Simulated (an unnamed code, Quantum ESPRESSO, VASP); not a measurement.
# Code comparison for LaGa₃Pd₂ (P6/mmm, 6 atoms in the cell)

Self-consistent single point.

```
CELL_PARAMETERS angstrom
      5.44368     0.00000     0.00000
     -2.72184     4.71436     0.00000
      0.00000     0.00000     4.29021
ATOMIC_POSITIONS crystal
  La 0.00000 0.00000 0.00000
  Ga 0.50000 0.00000 0.50000
  Ga 0.50000 0.50000 0.50000
  Ga 0.00000 0.50000 0.50000
  Pd 0.66667 0.33333 0.00000
  Pd 0.33333 0.66667 0.00000
```

All programs got the same cell, k-point mesh and kind of occupations (in the unnamed code's words: kpoints.mp_grid.grid = 6 6 7; scf.occupations.method = gaussian; scf.occupations.width = 0.05 eV); potentials, basis and cutoffs are each program's usual ones.

| code | model | pressure (GPa) | cutoff |
|---|---|---|---|
| unnamed code | PBEsol, PAW files made with PBE | -2.69 | 420 eV |
| VASP | PBEsol, VASP's PBE PAW potentials (set 64) | -2.78 | 300 eV |
| Quantum ESPRESSO | PBEsol, GBRV 1.5 ultrasoft (PBESOL) pseudopotentials | -2.70 | 50 Ry |

The spread over the programs that give each value: pressure within 0.09 GPa.

The starting cell comes from a database of computed structures (which also holds hypothetical and non-ambient phases and stackings), without a prior relaxation at this level. On the unnamed code's run: Spin polarisation is off.

Q: Why do the programs differ, and what cannot be compared?

A: Differences of this kind can come from the potentials, where these differ, and from what each basis and cutoff leave unconverged. The valence holds different numbers of electrons (unnamed code 86, VASP 70, Quantum ESPRESSO 100). The zero of total energies and Fermi levels follows the potentials and each program's conventions, so they are not compared here. The unnamed code's pressure is given at a fixed set of plane waves, as the other plane-wave codes print theirs; with its correction for the finite basis it is -2.65 GPa.

VASP's run is marked for a possible Pulay error in its stress at this cutoff; no cutoff test was made.

Left out of this page: ABINIT (stopped by limits of time or memory); Elk, FLEUR and SIESTA (not drawn, or without a comparable value).

Keys are those of the unnamed code.
